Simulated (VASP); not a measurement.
Computed with PW91 GGA, VASP's PBE PAW potentials (set 64) (plane waves; VASP 6.6.1). For the first row: Run with 520 eV cut-off, 6×6×6 Γ-centred mesh, Gaussian smearing of 0.050 eV, potentials Li_sv Se.

```
system                     energy (eV/atom)
-------------------------  ----------------
Li$_{2}$Se (antifluorite)           -3.7345
Li atom                             -0.2686
Se atom                             -0.7841
```

Atoms are spin-polarised in a large box without symmetry, with the spin fixed by Hund's rule, and may not be in the lowest state of each functional; no zero-point energy is added.

### Question
What is the cohesive energy per atom of Li$_{2}$Se?

### Answer
The references average (2×(-0.2686) + 1×(-0.7841))/3 = -0.4404 eV, so the cohesive energy is -0.4404 − (-3.7345) = 3.294 eV/atom.
